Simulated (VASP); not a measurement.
# LaTl (Pm-3m) in VASP: single point with PBEsol

Aim: the single point of LaTl with PBEsol.

Everything below comes from runs of VASP 6.6.1. Logs are shortened: lines on timing, memory, paths and dates and some standing lists are left out, and cuts for length are marked.

### Step 1. The structure

Symmetry: Pm-3m, No. 221, cubic system. The conventional cell has a = 3.920 Å, b = 3.920 Å, c = 3.920 Å, α = 90.00°, β = 90.00°, γ = 90.00°. Around La (site symmetry m-3m) lie 8 Tl at 3.39 Å. Tl (site symmetry m-3m) is surrounded by 8 La at 3.39 Å.

The cell comes from a database or a generator and needn't be the stable form of this composition.

### Step 2. Single point, PBEsol

Input file INCAR:

```
  PREC = Accurate
  ENCUT = 520
  EDIFF = 1E-6
  ISMEAR = 0
  SIGMA = 0.15
  LREAL = F
  LASPH = T
  NELM = 100
  ALGO = Normal
  ISIF = 2
  LWAVE = F
  LCHARG = F
  GGA = PS
  NBANDS = 19
```

Input file KPOINTS:

```
regular mesh
0
Gamma
  12 12 12
```

Input file POSCAR:

```
LaTl
1.0
    3.9200209014      0.0000000000      0.0000000000
    0.0000000000      3.9200209014      0.0000000000
    0.0000000000      0.0000000000      3.9200209014
La Tl
1 1
Direct
    0.0000000000      0.0000000000      0.0000000000
    0.5000000000      0.5000000000      0.5000000000
```

Potentials or basis: VASP PAW PBE potentials, release 64 (La, Tl_d).

The run is started by

```sh
$ cat potpaw_PBE.64/La/POTCAR potpaw_PBE.64/Tl_d/POTCAR > POTCAR
$ mpirun -np 1 vasp_std > vasp.out
```

OUTCAR:

```text
PREC = Accurate
   ENCUT = 520
   EDIFF = 1E-6
   ISMEAR = 0
   LREAL = F
   LASPH = T
   NELM = 100
   ISIF = 2
   GGA = PS

 ion  position               nearest neighbor table
   1  0.000  0.000  0.000-   2 3.39   2 3.39   2 3.39   2 3.39   2 3.39   2 3.39   2 3.39   2 3.39

   2  0.500  0.500  0.500-   1 3.39   1 3.39   1 3.39   1 3.39   1 3.39   1 3.39   1 3.39   1 3.39

  LATTYP: Found a simple cubic cell.
 ALAT       =     3.9200209014

  Lattice vectors:

 A1 = (   3.9200209014,   0.0000000000,   0.0000000000)
 A2 = (   0.0000000000,   3.9200209014,   0.0000000000)
 A3 = (   0.0000000000,   0.0000000000,   3.9200209014)

Analysis of symmetry for initial positions (statically):
=====================================================================
 Subroutine PRICEL returns:
 Original cell was already a primitive cell.

 Routine SETGRP: Setting up the symmetry group for a
 simple cubic supercell.

 Subroutine GETGRP returns: Found 48 space group operations
 (whereof 48 operations were pure point group operations)
 out of a pool of 48 trial point group operations.

The static configuration has the point symmetry O_h .

Analysis of symmetry for dynamics (positions and initial velocities):
=====================================================================
 Subroutine PRICEL returns:
 Original cell was already a primitive cell.

 Routine SETGRP: Setting up the symmetry group for a
 simple cubic supercell.

 Subroutine GETGRP returns: Found 48 space group operations
 (whereof 48 operations were pure point group operations)
 out of a pool of 48 trial point group operations.

The dynamic configuration has the point symmetry O_h .

 Subroutine INISYM returns: Found 48 space group operations
 (whereof 48 operations are pure point group operations),
 and found     1 'primitive' translations

----------------------------------------------------------------------------------------

                                     Primitive cell

  volume of cell :      60.2373

  direct lattice vectors                    reciprocal lattice vectors
     3.920020901  0.000000000  0.000000000     0.255100681  0.000000000  0.000000000
     0.000000000  3.920020901  0.000000000     0.000000000  0.255100681  0.000000000
     0.000000000  0.000000000  3.920020901     0.000000000  0.000000000  0.255100681

  length of vectors
     3.920020901  3.920020901  3.920020901     0.255100681  0.255100681  0.255100681

  position of ions in fractional coordinates (direct lattice)
     0.000000000  0.000000000  0.000000000
     0.500000000  0.500000000  0.500000000

  ion indices of the primitive-cell ions
   primitive index   ion index
                 1           1
                 2           2

----------------------------------------------------------------------------------------

 KPOINTS: regular mesh

Automatic generation of k-mesh.
 Grid dimensions read from file:
 generate k-points for:   12   12   12

 Generating k-lattice:

  Cartesian coordinates                     Fractional coordinates (reciprocal lattice)
     0.021258390  0.000000000  0.000000000     0.083333333  0.000000000  0.000000000
     0.000000000  0.021258390  0.000000000     0.000000000  0.083333333  0.000000000
     0.000000000  0.000000000  0.021258390     0.000000000  0.000000000  0.083333333

  Length of vectors
     0.021258390  0.021258390  0.021258390

  Shift w.r.t. Gamma in fractional coordinates (k-lattice)
     0.000000000  0.000000000  0.000000000

 Subroutine IBZKPT returns following result:
 ===========================================

 Found     84 irreducible k-points:

 Following reciprocal coordinates:
            Coordinates               Weight
  0.000000  0.000000  0.000000      1.000000
  0.083333  0.000000  0.000000      6.000000
  0.166667  0.000000  0.000000      6.000000
  0.250000  0.000000  0.000000      6.000000
  0.333333  0.000000  0.000000      6.000000
  0.416667  0.000000  0.000000      6.000000
[... 16 lines left out ...]
  0.333333  0.333333  0.000000     12.000000
  0.416667  0.333333  0.000000     24.000000
 [... further k-points ...]
   k-points           NKPTS =     84   k-points in BZ     NKDIM =     84   number of bands    NBANDS=     19
   number of dos      NEDOS =    301   number of ions     NIONS =      2
   total plane-waves  NPLWV =  27000
   dimension x,y,z NGX =    30 NGY =   30 NGZ =   30
   dimension x,y,z NGXF=    60 NGYF=   60 NGZF=   60
   ions per type =               1   1
   NGX,Y,Z   is equivalent  to a cutoff of  12.72, 12.72, 12.72 a.u.
   NGXF,Y,Z  is equivalent  to a cutoff of  25.45, 25.45, 25.45 a.u.
 SYSTEM =  unknown system
   PREC   = accura    normal or accurate (medium, high low for compatibility)
   ISTART =      0    job   : 0-new  1-cont  2-samecut
   ICHARG =      2    charge: 1-file 2-atom 10-const
   ISPIN  =      1    spin polarized calculation?
   LNONCOLLINEAR =      F non collinear calculations
   LSORBIT =      F    spin-orbit coupling
   LASPH  =      T    aspherical Exc in radial PAW
   ENCUT  =  520.0 eV  38.22 Ry    6.18 a.u.   7.29  7.29  7.29*2*pi/ulx,y,z
   NELM   =    100;   NELMIN=  2; NELMDL= -5     # of ELM steps
   EDIFF  = 0.1E-05   stopping-criterion for ELM
   LREAL  =      F    real-space projection
   EDIFFG = 0.1E-04   stopping-criterion for IOM
   NSW    =      0    number of steps for IOM
   IBRION =     -1    ionic relax: 0-MD 1-quasi-New 2-CG
   NFREE  =      0    steps in history (QN), initial steepest desc. (CG)
   ISIF   =      2    stress and relaxation
   ISYM   =      2    0-nonsym 1-usesym 2-fastsym
   POTIM  = 0.5000    time-step for ionic-motion
   TEBEG  =    0.0;   TEEND  =   0.0 temperature during run
   PSTRESS=    0.0 pullay stress
   NELECT =      24.0000    total number of electrons
   NUPDOWN=      -1.0000    fix difference up-down
   EMIN   =  10.00;   EMAX   =-10.00  energy-range for DOS
   EFERMI =   0.00;   METHOD = LEGACY
   ISMEAR =     0;   SIGMA  =   0.15  broadening in eV -4-tet -1-fermi 0-gaus
   EFERMI_NEDOS =   21; number of points for ismear=-14 and -15
   IALGO  =     38    algorithm
   IMIX   =      4    mixing-type and parameters
     AMIX     =   0.40;   BMIX     =  1.00
     AMIX_MAG =   1.60;   BMIX_MAG =  1.00
  volume/ion in A,a.u.               =      30.12       203.25
  Fermi-wavevector in a.u.,A,eV,Ry     =   1.204639  2.276437 19.744159  1.451155
  Thomas-Fermi vector in A             =   2.340358
   LORBIT       =      0    0 simple, 1 ext, 2 COOP (PROOUT), +10 PAW based schemes
   GGA     = PS    functional components
   LHFCALC =     F    Hartree Fock is set to
   AEXX    =    0.0000 exact exchange contribution
   IVDW    =     0    specifies the selected vdW correction
   LEPSILON=     F    determine dielectric tensor
   LRPA    =     F    only Hartree local field effects (RPA)
 non-spin polarized calculation
 Gauss-broadening in eV      SIGMA  =   0.15
  energy-cutoff  :      520.00
  volume of cell :       60.24
 maximum number of plane-waves:      1647
 NGX is ok and might be reduce to    30
   NGX = 15   NGY = 15   NGZ = 15

 number of electron      23.9999997 magnetization

 Free energy of the ion-electron system (eV)
  ---------------------------------------------------
  ext. energy  EPLUGINS =         0.00000000
  ---------------------------------------------------
  free energy    TOTEN  =        -8.91032858 eV

  energy without entropy =       -8.89105017  energy(sigma->0) =       -8.90068938

 E-fermi :   8.0531     XC(G=0): -10.3821

 val. band max:        8.0400965862   @ k =   0.4167   0.0833   0.0000
 cond. band min:       8.0661916840   @ k =   0.2500   0.2500   0.2500
 fundamental gap:      0.0260950978
 Fermi energy:         8.0531041456

 k-point     1 :       0.0000    0.0000    0.0000
  band No.  band energies     occupation
      1     -24.8485      2.00000
      2      -8.3281      2.00000
      3      -8.3281      2.00000
      4      -8.3281      2.00000
      5      -3.3393      2.00000
      6      -3.3393      2.00000
[... 11 lines left out ...]
     18       9.8571      0.00000
     19      10.0576      0.00000

 k-point     2 :       0.0833    0.0000    0.0000
  band No.  band energies     occupation
      1     -24.8456      2.00000
      2      -8.3746      2.00000
      3      -8.3263      2.00000
      4      -8.3263      2.00000
      5      -3.3372      2.00000
      6      -3.3230      2.00000
[... 11 lines left out ...]
     18       9.8616      0.00000
     19      10.0572      0.00000

 k-point     3 :       0.1667    0.0000    0.0000
  band No.  band energies     occupation
      1     -24.8379      2.00000
      2      -8.4982      2.00000
      3      -8.3214      2.00000
      4      -8.3214      2.00000
      5      -3.3317      2.00000
      6      -3.2786      2.00000
[... 11 lines left out ...]
     18       9.8765      0.00000
     19      10.0561      0.00000

 k-point     4 :       0.2500    0.0000    0.0000
  band No.  band energies     occupation
      1     -24.8273      2.00000
      2      -8.6597      2.00000
      3      -8.3147      2.00000
      4      -8.3147      2.00000
      5      -3.3242      2.00000
      6      -3.2182      2.00000
[... 11 lines left out ...]
     18       9.9004      0.00000
     19      10.0545      0.00000

 k-point     5 :       0.3333    0.0000    0.0000
  band No.  band energies     occupation
      1     -24.8166      2.00000
      2      -8.8137      2.00000
      3      -8.3080      2.00000
      4      -8.3080      2.00000
      5      -3.3166      2.00000
      6      -3.1769      2.00000
[... 11 lines left out ...]
     18       9.9256      0.00000
     19      10.0531      0.00000
[... 334 lines left out ...]
      2      -8.8512      2.00000
      3      -8.5682      2.00000
      4      -8.2631      2.00000
      5      -3.2606      2.00000
      6      -3.2469      2.00000
[... 11 lines left out ...]
     18      10.0383      0.00000
     19      10.1021      0.00000

 k-point    22 :       0.5000    0.2500    0.0000
  band No.  band energies     occupation
      1     -24.7866      2.00000
      2      -8.8861      2.00000
      3      -8.5626      2.00000
      4      -8.2593      2.00000
      5      -3.2561      2.00000
      6      -3.2542      2.00000
[... 11 lines left out ...]
     18      10.0447      0.00000
     19      10.1582      0.00000

 k-point    23 :       0.3333    0.3333    0.0000
  band No.  band energies     occupation
      1     -24.7869      2.00000
      2      -8.7425      2.00000
      3      -8.6962      2.00000
      4      -8.2557      2.00000
      5      -3.2718      2.00000
      6      -3.2471      2.00000
[... 11 lines left out ...]
     18      10.0806      0.00000
     19      10.0876      0.00000

 k-point    24 :       0.4167    0.3333    0.0000
  band No.  band energies     occupation
      1     -24.7796      2.00000
      2      -8.8151      2.00000
      3      -8.6945      2.00000
      4      -8.2427      2.00000
      5      -3.2884      2.00000
      6      -3.2507      2.00000
[... 11 lines left out ...]
     18      10.1190      0.00000
     19      10.1456      0.00000

 [... further k-points ...]

------------------------ aborting loop because EDIFF is reached ----------------------------------------

  FORCE on cell =-STRESS in cart. coord.  units (eV):
  Direction    XX          YY          ZZ          XY          YZ          ZX
  --------------------------------------------------------------------------------------
  -------------------------------------------------------------------------------------
  Total       -0.0446161     -0.0446161     -0.0446161     -0.0000000      0.0000000     -0.0000000
  in kB       -1.1866905     -1.1866905     -1.1866905     -0.0000000      0.0000000     -0.0000000
  external PRESSURE =      -1.1866905 kB  Pullay stress =       0.0000000 kB

 VOLUME and BASIS-vectors are now :
 -----------------------------------------------------------------------------
  energy-cutoff  :      520.00
  volume of cell :       60.24
      direct lattice vectors                 reciprocal lattice vectors
     3.920020901  0.000000000  0.000000000     0.255100681  0.000000000  0.000000000
     0.000000000  3.920020901  0.000000000     0.000000000  0.255100681  0.000000000
     0.000000000  0.000000000  3.920020901     0.000000000  0.000000000  0.255100681

 POSITION                                       TOTAL-FORCE (eV/Angst)
 -----------------------------------------------------------------------------------
      0.00000      0.00000      0.00000         0.000000      0.000000      0.000000
      1.96001      1.96001      1.96001         0.000000      0.000000      0.000000
 -----------------------------------------------------------------------------------
    total drift:                                0.000000      0.000000      0.000000

  FREE ENERGIE OF THE ION-ELECTRON SYSTEM (eV)
  ---------------------------------------------------
  free  energy   TOTEN  =        -8.9103285833 eV

  energy  without entropy=       -8.8910501746  energy(sigma->0) =       -8.90068938
```

It took 92 s on 1 thread of Intel Xeon Platinum 8375C at 2.90GHz (Ice Lake), shared host; peak memory 0.26 GiB.

Results:

| Quantity | Value |
| --- | --- |
| Free energy | -8.9103 eV |
| Pressure | -0.1 GPa |
| Band gap on the k mesh | none (metal or under the smearing width) |

Caveat: the PAW data sets were made with another functional, which shifts forces and pressure a little. The run has no spin-orbit coupling, so splittings on La, Tl are missing.
